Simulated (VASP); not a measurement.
```yaml
crystal:
  lattice:
    - [3.39539, 0.00000, 0.00000]
    - [0.00000, 3.39539, 0.00000]
    - [0.00000, 0.00000, 3.39539]
  atoms:
    - { symbol: Si, position: [0.00000, 0.00000, 0.00000] }
    - { symbol: Ni, position: [0.00000, 0.50000, 0.50000] }
    - { symbol: Ni, position: [0.50000, 0.00000, 0.50000] }
    - { symbol: Ni, position: [0.50000, 0.50000, 0.00000] }
```

The numbers are results of r2SCAN meta-GGA, VASP's PBE PAW potentials (set 64) (plane waves; VASP), not measurements. Settings: 520 eV cut-off, 9×9×9 Γ-centred mesh, first-order Methfessel-Paxton smearing of 0.10 eV, potentials Si Ni.

Question: The job: Ni3Si (L1_2), 4 atoms, r2SCAN, static run, 520 eV, 9×9×9 Γ-centred mesh. Roughly how much core time does it take on a busy server core?

Answer: About 60 core-seconds (one run on a shared machine, a rough figure). It had 35 irreducible k-points, 21 bands, up to 1064 plane waves and 18 electronic steps.

The compound is Ni3Si in the L1_2 structure. This cell is one point of a volume scan, at 0.94 of the reference volume.
